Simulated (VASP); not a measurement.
All values below come from PBE GGA with D3 dispersion (zero damping), VASP's PBE PAW potentials (set 64) (plane waves; VASP).

Input for VASP

### INCAR
```
# general
SYSTEM   =  HfS2
PREC     =  Accurate
ENCUT    =  520
LREAL    =  .FALSE.
LASPH    =  .TRUE.

# electronic loop
EDIFF    =  1E-6
NELM     =  100
ALGO     =  Normal
LMAXMIX  =  6

# smearing
ISMEAR   =  0
SIGMA    =  0.05

# functional
GGA      =  PE
IVDW     =  11

# ions
IBRION   =  2
NSW      =  60
ISIF     =  3
EDIFFG   =  -0.02

# output
LWAVE    =  .FALSE.
LCHARG   =  .FALSE.
```

### POSCAR
```
HfS2
1.0
  1.8117959174  -3.1381223673   0.0000000000
  1.8117959174   3.1381223673   0.0000000000
  0.0000000000   0.0000000000   5.8197195059
Hf S
1 2
Direct
  0.0000000000   0.0000000000   0.0000000000
  0.3333330000   0.6666670000   0.2484695703
  0.6666670000   0.3333330000   0.7515304297
```

**KPOINTS**
```
Automatic mesh
0
Gamma
6 6 4
0 0 0
```

POTCAR, in this order: Hf_pv S (PBE.64 set). Program: vasp_std.

The run wrote:

### OSZICAR
```
       N       E                     dE             d eps       ncg     rms          rms(c)
DAV:   1     0.943076411088E+02    0.94308E+02   -0.11138E+04   720   0.131E+03
DAV:   2    -0.193643202541E+02   -0.11367E+03   -0.11163E+03   938   0.262E+02
DAV:   3    -0.246176245632E+02   -0.52533E+01   -0.52428E+01   993   0.509E+01
DAV:   4    -0.246792102292E+02   -0.61586E-01   -0.61570E-01   946   0.644E+00
DAV:   5    -0.246806067346E+02   -0.13965E-02   -0.13964E-02  1007   0.875E-01    0.496E+01
DAV:   6    -0.229743406784E+02    0.17063E+01   -0.57563E+00   853   0.120E+01    0.372E+01
DAV:   7    -0.229263880504E+02    0.47953E-01   -0.17260E+00   951   0.828E+00    0.365E+00
DAV:   8    -0.228744929705E+02    0.51895E-01   -0.25390E-01   825   0.323E+00    0.183E+00
DAV:   9    -0.228713708818E+02    0.31221E-02   -0.32509E-02   988   0.113E+00    0.806E-01
DAV:  10    -0.228714044876E+02   -0.33606E-04   -0.28943E-03   972   0.320E-01    0.308E-01
DAV:  11    -0.228715070046E+02   -0.10252E-03   -0.64113E-04   970   0.154E-01    0.388E-01
DAV:  12    -0.228714590314E+02    0.47973E-04   -0.18666E-04   944   0.746E-02    0.735E-02
DAV:  13    -0.228714603477E+02   -0.13163E-05   -0.91770E-06   958   0.225E-02    0.110E-02
DAV:  14    -0.228714606069E+02   -0.25921E-06   -0.12393E-06   704   0.749E-03
   1 F= -.23521608E+02 E0= -.23521608E+02  d E =-.235216E+02
       N       E                     dE             d eps       ncg     rms          rms(c)
DAV:   1    -0.228730431614E+02   -0.15828E-02   -0.15754E-02   727   0.865E-01    0.166E-01
DAV:   2    -0.228727995379E+02    0.24362E-03   -0.73083E-04   867   0.205E-01    0.705E-02
DAV:   3    -0.228727397503E+02    0.59788E-04   -0.12075E-04   956   0.674E-02    0.312E-02
DAV:   4    -0.228727235107E+02    0.16240E-04   -0.32561E-05   965   0.367E-02    0.226E-02
DAV:   5    -0.228727217028E+02    0.18080E-05   -0.20362E-06   740   0.106E-02    0.170E-02
DAV:   6    -0.228727206715E+02    0.10313E-05   -0.10934E-06   584   0.825E-03    0.289E-03
DAV:   7    -0.228727206331E+02    0.38395E-07   -0.21984E-07   521   0.356E-03
   2 F= -.23521737E+02 E0= -.23521737E+02  d E =-.128912E-03
       N       E                     dE             d eps       ncg     rms          rms(c)
DAV:   1    -0.228744961775E+02   -0.17755E-02   -0.20833E-02   727   0.994E-01    0.191E-01
DAV:   2    -0.228741735166E+02    0.32266E-03   -0.96779E-04   818   0.235E-01    0.814E-02
DAV:   3    -0.228740947012E+02    0.78815E-04   -0.16160E-04   914   0.777E-02    0.364E-02
DAV:   4    -0.228740733821E+02    0.21319E-04   -0.43009E-05   944   0.421E-02    0.260E-02
DAV:   5    -0.228740711296E+02    0.22525E-05   -0.28033E-06   804   0.122E-02    0.198E-02
DAV:   6    -0.228740699148E+02    0.12149E-05   -0.12840E-06   496   0.879E-03    0.290E-03
DAV:   7    -0.228740698932E+02    0.21558E-07   -0.26245E-07   444   0.377E-03
   3 F= -.23521787E+02 E0= -.23521787E+02  d E =-.178836E-03
       N       E                     dE             d eps       ncg     rms          rms(c)
DAV:   1    -0.228743161434E+02   -0.24623E-03   -0.32233E-03   720   0.364E-01    0.602E-02
DAV:   2    -0.228742935625E+02    0.22581E-04   -0.17907E-04   867   0.927E-02    0.370E-02
DAV:   3    -0.228742897761E+02    0.37864E-05   -0.12742E-05   978   0.221E-02    0.139E-02
DAV:   4    -0.228742888601E+02    0.91600E-06   -0.21925E-06   574   0.890E-03
   4 F= -.23521848E+02 E0= -.23521848E+02  d E =-.605576E-04
       N       E                     dE             d eps       ncg     rms          rms(c)
DAV:   1    -0.228751291748E+02   -0.83940E-03   -0.28785E-02   720   0.109E+00    0.183E-01
DAV:   2    -0.228749263486E+02    0.20283E-03   -0.15943E-03   860   0.276E-01    0.110E-01
DAV:   3    -0.228748903095E+02    0.36039E-04   -0.11266E-04   964   0.660E-02    0.408E-02
DAV:   4    -0.228748810264E+02    0.92831E-05   -0.21130E-05   888   0.270E-02    0.223E-02
DAV:   5    -0.228748788387E+02    0.21877E-05   -0.70526E-06   902   0.167E-02    0.849E-03
DAV:   6    -0.228748787578E+02    0.80981E-07   -0.87200E-07   423   0.660E-03
   5 F= -.23521962E+02 E0= -.23521962E+02  d E =-.174488E-03
       N       E                     dE             d eps       ncg     rms          rms(c)
DAV:   1    -0.228767717323E+02   -0.18929E-02   -0.11594E-01   720   0.218E+00    0.366E-01
DAV:   2    -0.228759578726E+02    0.81386E-03   -0.64450E-03   860   0.554E-01    0.220E-01
DAV:   3    -0.228758112467E+02    0.14663E-03   -0.44891E-04   964   0.130E-01    0.821E-02
DAV:   4    -0.228757718328E+02    0.39414E-04   -0.84925E-05   881   0.540E-02    0.438E-02
DAV:   5    -0.228757626691E+02    0.91637E-05   -0.28499E-05   895   0.340E-02    0.171E-02
DAV:   6    -0.228757627614E+02   -0.92235E-07   -0.41766E-06   797   0.137E-02
   6 F= -.23521891E+02 E0= -.23521891E+02  d E =-.103290E-03
       N       E                     dE             d eps       ncg     rms          rms(c)
DAV:   1    -0.228756783881E+02    0.84281E-04   -0.53016E-02   720   0.147E+00    0.247E-01
DAV:   2    -0.228753010280E+02    0.37736E-03   -0.29401E-03   860   0.374E-01    0.150E-01
DAV:   3    -0.228752315365E+02    0.69491E-04   -0.21273E-04   964   0.890E-02    0.541E-02
DAV:   4    -0.228752132894E+02    0.18247E-04   -0.37755E-05   888   0.356E-02    0.297E-02
DAV:   5    -0.228752087280E+02    0.45614E-05   -0.12932E-05   895   0.224E-02    0.114E-02
DAV:   6    -0.228752091446E+02   -0.41666E-06   -0.16007E-06   511   0.882E-03
   7 F= -.23521982E+02 E0= -.23521982E+02  d E =-.195063E-03
       N       E                     dE             d eps       ncg     rms          rms(c)
DAV:   1    -0.228757515669E+02   -0.54284E-03   -0.29887E-03   727   0.332E-01    0.490E-02
DAV:   2    -0.228757366704E+02    0.14897E-04   -0.14418E-04   741   0.879E-02    0.351E-02
DAV:   3    -0.228757308364E+02    0.58340E-05   -0.67687E-06   930   0.193E-02    0.180E-02
DAV:   4    -0.228757271812E+02    0.36552E-05   -0.84454E-06   874   0.191E-02    0.647E-03
DAV:   5    -0.228757267389E+02    0.44225E-06   -0.46180E-07   409   0.541E-03
   8 F= -.23522032E+02 E0= -.23522032E+02  d E =-.493552E-04
```

File OUTCAR:
```
------------------------ aborting loop because EDIFF is reached ----------------------------------------
 Edisp (eV)   -0.64630
  FORCE on cell =-STRESS in cart. coord.  units (eV):
  Direction    XX          YY          ZZ          XY          YZ          ZX
  --------------------------------------------------------------------------------------
  Total       0.05100     0.05100    -0.00641     0.00000    -0.00000     0.00000
  in kB       1.22947     1.22947    -0.15444     0.00000    -0.00000     0.00000
  external pressure =        0.77 kB  Pullay stress =        0.00 kB
  volume of cell :       66.46
      direct lattice vectors                 reciprocal lattice vectors
     1.809706448 -3.134503302 -0.000000000     0.276287903 -0.159514906 -0.000000000
     1.809706448  3.134503302  0.000000000     0.276287903  0.159514906 -0.000000000
     0.000000000 -0.000000000  5.858408310    -0.000000000 -0.000000000  0.170694828
  FREE ENERGIE OF THE ION-ELECTRON SYSTEM (eV)
  ---------------------------------------------------
  free  energy   TOTEN  =       -23.5220317041 eV

  energy  without entropy=      -23.5220317041  energy(sigma->0) =      -23.52203170

 reached required accuracy - stopping structural energy minimisation
```
(Selected blocks of OUTCAR.)

File CONTCAR:
```
HfS2
   1.00000000000000
     1.8097064483792380   -3.1345033015378676   -0.0000000000000000
     1.8097064483792380    3.1345033015378676    0.0000000000000000
     0.0000000000000000   -0.0000000000000000    5.8584083098577846
  Hf              S
     1     2
Direct
     1.0000000000000000    1.0000000000000000    0.0000000000000000
     0.3333330000000032    0.6666669999999968    0.2474323453111094
     0.6666669999999968    0.3333330000000032    0.7525676546888904
```

The compound is HfS2 in the 1T layered structure. This run relaxes it. Symmetry was kept, so distortions that lower it aren't found. The start is the result of an earlier pass.
